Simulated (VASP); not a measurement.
**CrTe (relaxed from the rock salt structure, space group Fm-3m): computed properties**

The numbers are results of PBEsol GGA, VASP's PBE PAW potentials (set 64) (plane waves; VASP), not measurements.

* **space group**: Fm-3m (225)
* **cell**: a = b = c = 5.6029 Å, α = β = γ = 90.00°
* **volume per atom**: 21.99 Å³/atom
* **band gap (over mesh and band path)**: none (metal, semimetal or under 0.01 eV)
* **cell moment**: 3.95 μB
* **density**: 6.78 g/cm³

```cif
data_CrTe
_chemical_formula_sum 'Cr1 Te1'
_space_group_name_H-M_alt 'P 1'
_space_group_IT_number 1
_cell_length_a 3.96188
_cell_length_b 3.96188
_cell_length_c 3.96188
_cell_angle_alpha 60.000
_cell_angle_beta 60.000
_cell_angle_gamma 60.000
loop_
_space_group_symop_operation_xyz
  'x, y, z'
loop_
_atom_site_label
_atom_site_type_symbol
_atom_site_fract_x
_atom_site_fract_y
_atom_site_fract_z
_atom_site_occupancy
Cr1 Cr 0.00000 0.00000 0.00000 1
Te1 Te 0.50000 0.50000 0.50000 1
```
Starting moments (μB, in the order of the record's atoms Cr Te): 3.6 -0.1.

Unless said otherwise, spin-orbit coupling is left out, though it shifts the bands of the heavy elements here.

The structure was generated: CrTe was put into the rock salt type (Fm-3m), which need not be its known phase. It was relaxed first, which changed the volume by -18 %. Symmetry was kept, so distortions that lower it aren't found.
